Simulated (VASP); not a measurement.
# Li in VASP: single point with PBEsol

Aim: the single point of Li with PBEsol.

Program: VASP 6.6.1. These are calculated values, not measurements. Logs are shortened: lines on timing, memory, paths and dates and some standing lists are left out, and cuts for length are marked.

## 1. The structure

The cell holds a slab with vacuum, 5 atoms: a = 3.490 Å, b = 3.490 Å, c = 19.980 Å, α = 90.00°, β = 90.00°, γ = 90.00°.

The cell was built by a generator and needn't be a form met in nature.

## 2. Single point, PBEsol

The input, INCAR:

```
SYSTEM = Li
ALGO = Normal
DIPOL = 0.5 0.5 0.500
EDIFF = 1E-6
ENCUT = 520
GGA = PS
IDIPOL = 3
ISIF = 2
ISMEAR = 0
LASPH = .TRUE.
LCHARG = .FALSE.
LDIPOL = .TRUE.
LREAL = .FALSE.
LWAVE = .FALSE.
NBANDS = 16
NELM = 60
PREC = Accurate
SIGMA = 0.1
```

The input, KPOINTS:

```
k-points
0
G
  6 6 1
  0 0 0
```

The input, POSCAR:

```
Li
1.0
    3.4900000000      0.0000000000      0.0000000000
    0.0000000000      3.4900000000      0.0000000000
    0.0000000000      0.0000000000     19.9800000000
Li
5
Direct
    0.0000000000      0.0000000000      0.3253250000
    0.5000000000      0.5000000000      0.4126630000
    0.0000000000      0.0000000000      0.5000000000
    0.5000000000      0.5000000000      0.5873370000
    0.0000000000      0.0000000000      0.6746750000
```

Potentials or basis: VASP PAW PBE potentials, release 64 (Li_sv).

Command:

```sh
cat potpaw_PBE.64/Li_sv/POTCAR > POTCAR
mpirun -np 1 vasp_std > vasp.out
```

OUTCAR:

```text
SYSTEM = Li
   EDIFF = 1E-6
   ENCUT = 520
   GGA = PS
   ISIF = 2
   ISMEAR = 0
   LASPH = .TRUE.
   LREAL = .FALSE.
   NELM = 60
   PREC = Accurate

 ion  position               nearest neighbor table
   1  0.000  0.000  0.325-
   2  0.500  0.500  0.413-
   3  0.000  0.000  0.500-
   4  0.500  0.500  0.587-
   5  0.000  0.000  0.675-

  LATTYP: Found a simple tetragonal cell.
 ALAT       =     3.4900000000
 C/A-ratio  =     5.7249283668

  Lattice vectors:

 A1 = (   3.4900000000,   0.0000000000,   0.0000000000)
 A2 = (   0.0000000000,   3.4900000000,   0.0000000000)
 A3 = (   0.0000000000,   0.0000000000,  19.9800000000)

Analysis of symmetry for initial positions (statically):
=====================================================================
 Subroutine PRICEL returns:
 Original cell was already a primitive cell.

 Routine SETGRP: Setting up the symmetry group for a
 simple tetragonal supercell.

 Subroutine GETGRP returns: Found 16 space group operations
 (whereof 16 operations were pure point group operations)
 out of a pool of 16 trial point group operations.

The static configuration has the point symmetry D_4h.

Analysis of symmetry for dynamics (positions and initial velocities):
=====================================================================
 Subroutine PRICEL returns:
 Original cell was already a primitive cell.

 Routine SETGRP: Setting up the symmetry group for a
 simple tetragonal supercell.

 Subroutine GETGRP returns: Found 16 space group operations
 (whereof 16 operations were pure point group operations)
 out of a pool of 16 trial point group operations.

The dynamic configuration has the point symmetry D_4h.

 Subroutine INISYM returns: Found 16 space group operations
 (whereof 16 operations are pure point group operations),
 and found     1 'primitive' translations

----------------------------------------------------------------------------------------

                                     Primitive cell

  volume of cell :     243.3584

  direct lattice vectors                    reciprocal lattice vectors
     3.490000000  0.000000000  0.000000000     0.286532951  0.000000000  0.000000000
     0.000000000  3.490000000  0.000000000     0.000000000  0.286532951  0.000000000
     0.000000000  0.000000000 19.980000000     0.000000000  0.000000000  0.050050050

  length of vectors
     3.490000000  3.490000000 19.980000000     0.286532951  0.286532951  0.050050050

  position of ions in fractional coordinates (direct lattice)
     0.000000000  0.000000000  0.325325000
     0.500000000  0.500000000  0.412663000
     0.000000000  0.000000000  0.500000000
     0.500000000  0.500000000  0.587337000
     0.000000000  0.000000000  0.674675000

  ion indices of the primitive-cell ions
   primitive index   ion index
                 1           1
                 2           2
                 3           3
                 4           4
                 5           5

----------------------------------------------------------------------------------------

 KPOINTS: k-points

Automatic generation of k-mesh.
 Grid dimensions read from file:
 generate k-points for:    6    6    1

 Generating k-lattice:

  Cartesian coordinates                     Fractional coordinates (reciprocal lattice)
     0.047755492  0.000000000  0.000000000     0.166666667  0.000000000  0.000000000
     0.000000000  0.047755492  0.000000000     0.000000000  0.166666667  0.000000000
     0.000000000  0.000000000  0.050050050     0.000000000  0.000000000  1.000000000

  Length of vectors
     0.047755492  0.047755492  0.050050050

  Shift w.r.t. Gamma in fractional coordinates (k-lattice)
     0.000000000  0.000000000  0.000000000

 Subroutine IBZKPT returns following result:
 ===========================================

 Found     10 irreducible k-points:

 Following reciprocal coordinates:
            Coordinates               Weight
  0.000000  0.000000  0.000000      1.000000
  0.166667  0.000000  0.000000      4.000000
  0.333333  0.000000  0.000000      4.000000
  0.500000  0.000000  0.000000      2.000000
  0.166667  0.166667  0.000000      4.000000
  0.333333  0.166667  0.000000      8.000000
  0.500000  0.166667  0.000000      4.000000
  0.333333  0.333333  0.000000      4.000000
  0.500000  0.333333  0.000000      4.000000
  0.500000  0.500000  0.000000      1.000000
   k-points           NKPTS =     10   k-points in BZ     NKDIM =     10   number of bands    NBANDS=     16
   number of dos      NEDOS =    301   number of ions     NIONS =      5
   total plane-waves  NPLWV = 117600
   dimension x,y,z NGX =    28 NGY =   28 NGZ =  150
   dimension x,y,z NGXF=    56 NGYF=   56 NGZF=  300
   ions per type =               5
   NGX,Y,Z   is equivalent  to a cutoff of  13.34, 13.34, 12.48 a.u.
   NGXF,Y,Z  is equivalent  to a cutoff of  26.68, 26.68, 24.96 a.u.
 SYSTEM =  Li
   PREC   = accura    normal or accurate (medium, high low for compatibility)
   ISTART =      0    job   : 0-new  1-cont  2-samecut
   ICHARG =      2    charge: 1-file 2-atom 10-const
   ISPIN  =      1    spin polarized calculation?
   LNONCOLLINEAR =      F non collinear calculations
   LSORBIT =      F    spin-orbit coupling
   LASPH  =      T    aspherical Exc in radial PAW
   ENCUT  =  520.0 eV  38.22 Ry    6.18 a.u.   6.49  6.49 37.15*2*pi/ulx,y,z
   NELM   =     60;   NELMIN=  2; NELMDL= -5     # of ELM steps
   EDIFF  = 0.1E-05   stopping-criterion for ELM
   LREAL  =      F    real-space projection
   EDIFFG = 0.1E-04   stopping-criterion for IOM
   NSW    =      0    number of steps for IOM
   IBRION =     -1    ionic relax: 0-MD 1-quasi-New 2-CG
   NFREE  =      0    steps in history (QN), initial steepest desc. (CG)
   ISIF   =      2    stress and relaxation
   ISYM   =      2    0-nonsym 1-usesym 2-fastsym
   POTIM  = 0.5000    time-step for ionic-motion
   TEBEG  =    0.0;   TEEND  =   0.0 temperature during run
   PSTRESS=    0.0 pullay stress
   NELECT =      15.0000    total number of electrons
   NUPDOWN=      -1.0000    fix difference up-down
   EMIN   =  10.00;   EMAX   =-10.00  energy-range for DOS
   EFERMI =   0.00;   METHOD = LEGACY
   ISMEAR =     0;   SIGMA  =   0.10  broadening in eV -4-tet -1-fermi 0-gaus
   EFERMI_NEDOS =   21; number of points for ismear=-14 and -15
   IALGO  =     38    algorithm
   IMIX   =      4    mixing-type and parameters
     AMIX     =   0.40;   BMIX     =  1.00
     AMIX_MAG =   1.60;   BMIX_MAG =  1.00
  volume/ion in A,a.u.               =      48.67       328.45
  Fermi-wavevector in a.u.,A,eV,Ry     =   0.646681  1.222049  5.689899  0.418196
  Thomas-Fermi vector in A             =   1.714742
   LORBIT       =      0    0 simple, 1 ext, 2 COOP (PROOUT), +10 PAW based schemes
   GGA     = PS    functional components
   LHFCALC =     F    Hartree Fock is set to
   AEXX    =    0.0000 exact exchange contribution
   IVDW    =     0    specifies the selected vdW correction
   LEPSILON=     F    determine dielectric tensor
   LRPA    =     F    only Hartree local field effects (RPA)
 non-spin polarized calculation
 Gauss-broadening in eV      SIGMA  =   0.10
  energy-cutoff  :      520.00
  volume of cell :      243.36
 maximum number of plane-waves:      6595
 NGX is ok and might be reduce to    28
   NGX = 13   NGY = 13   NGZ = 75

 number of electron      15.0000034 magnetization

 dipolmoment           0.000000      0.000000     -0.000000 electrons x Angstroem

 Free energy of the ion-electron system (eV)
  ---------------------------------------------------
  ext. energy  EPLUGINS =         0.00000000
  ---------------------------------------------------
  free energy    TOTEN  =        -9.05877286 eV

  energy without entropy =       -9.02799060  energy(sigma->0) =       -9.04338173

 E-fermi :  -1.3406     XC(G=0):  -3.8790

 val. band max:       -1.3654214822   @ k =   0.3333   0.1667   0.0000
 cond. band min:      -1.3248318798   @ k =   0.5000   0.3333   0.0000
 fundamental gap:      0.0405896024
 Fermi energy:        -1.3405802739

 k-point     1 :       0.0000    0.0000    0.0000
  band No.  band energies     occupation
      1     -48.0314      2.00000
      2     -48.0313      2.00000
      3     -47.3021      2.00000
      4     -47.2903      2.00000
      5     -47.2818      2.00000
      6      -4.5627      2.00000
[... 8 lines left out ...]
     15       4.3393      0.00000
     16       4.3393      0.00000

 k-point     2 :       0.1667    0.0000    0.0000
  band No.  band energies     occupation
      1     -48.0310      2.00000
      2     -48.0310      2.00000
      3     -47.3005      2.00000
      4     -47.2899      2.00000
      5     -47.2827      2.00000
      6      -4.3042      2.00000
[... 8 lines left out ...]
     15       3.5704      0.00000
     16       4.2346      0.00000

 k-point     3 :       0.3333    0.0000    0.0000
  band No.  band energies     occupation
      1     -48.0304      2.00000
      2     -48.0303      2.00000
      3     -47.2961      2.00000
      4     -47.2893      2.00000
      5     -47.2858      2.00000
      6      -3.5242      2.00000
[... 8 lines left out ...]
     15       2.9974      0.00000
     16       3.8939      0.00000
[... 96 lines left out ...]
 k-point     9 :       0.5000    0.3333    0.0000
  band No.  band energies     occupation
      1     -48.0291      2.00000
      2     -48.0290      2.00000
      3     -47.2905      2.00000
      4     -47.2886      2.00000
      5     -47.2880      2.00000
      6      -1.3248      0.82376
[... 8 lines left out ...]
     15       2.9748      0.00000
     16       3.6915      0.00000

 k-point    10 :       0.5000    0.5000    0.0000
  band No.  band energies     occupation
      1     -48.0288      2.00000
      2     -48.0287      2.00000
      3     -47.2902      2.00000
      4     -47.2883      2.00000
      5     -47.2876      2.00000
      6      -0.7574      0.00000
[... 8 lines left out ...]
     15       2.5458      0.00000
     16       2.5644      0.00000

------------------------ aborting loop because EDIFF is reached ----------------------------------------

 vacuum level on the upper side and lower side of the slab       (xc-potential included)        -0.324        -0.324

  FORCE on cell =-STRESS in cart. coord.  units (eV):
  Direction    XX          YY          ZZ          XY          YZ          ZX
  --------------------------------------------------------------------------------------
  -------------------------------------------------------------------------------------
  Total       -1.0350061     -1.0350061     -0.1679412      0.0000000      0.0000000      0.0000000
  in kB       -6.8140787     -6.8140787     -1.1056600      0.0000000      0.0000000      0.0000000
  external PRESSURE =      -4.9112725 kB  Pullay stress =       0.0000000 kB

 VOLUME and BASIS-vectors are now :
 -----------------------------------------------------------------------------
  energy-cutoff  :      520.00
  volume of cell :      243.36
      direct lattice vectors                 reciprocal lattice vectors
     3.490000000  0.000000000  0.000000000     0.286532951  0.000000000  0.000000000
     0.000000000  3.490000000  0.000000000     0.000000000  0.286532951  0.000000000
     0.000000000  0.000000000 19.980000000     0.000000000  0.000000000  0.050050050

 POSITION                                       TOTAL-FORCE (eV/Angst)
 -----------------------------------------------------------------------------------
      0.00000      0.00000      6.49999        -0.000000      0.000000     -0.026302
      1.74500      1.74500      8.24501        -0.000000     -0.000000      0.075614
      0.00000      0.00000      9.99000        -0.000000      0.000000      0.000000
      1.74500      1.74500     11.73499         0.000000     -0.000000     -0.075614
      0.00000      0.00000     13.48001        -0.000000      0.000000      0.026302
 -----------------------------------------------------------------------------------
    total drift:                                0.000000      0.000000     -0.000000

  FREE ENERGIE OF THE ION-ELECTRON SYSTEM (eV)
  ---------------------------------------------------
  free  energy   TOTEN  =        -9.0587728617 eV

  energy  without entropy=       -9.0279906009  energy(sigma->0) =       -9.04338173

 vacuum level on the upper side and lower side of the slab         1.335         1.335
```

Run time: 28 s. Hardware: 1 thread of Intel Xeon 6975P-C (Granite Rapids), shared host; peak memory 0.31 GiB.

Results:

```
Free energy            : -9.0588 eV
Largest force          : 0.076 eV/Å
Band gap on the k mesh : none (metal or under the smearing width)
```

Forces on the atoms (eV/Å):
```
Li   0.000  0.000 -0.026
Li   0.000  0.000  0.076
Li   0.000  0.000  0.000
Li   0.000  0.000 -0.076
Li   0.000  0.000  0.026
```

Caveat: the cutoff is under 1.25 times the usual one of these potentials, so pressure, stress and relaxed cells hold a basis-set (Pulay) error; the PAW data sets were made with another functional, which shifts forces and pressure a little.
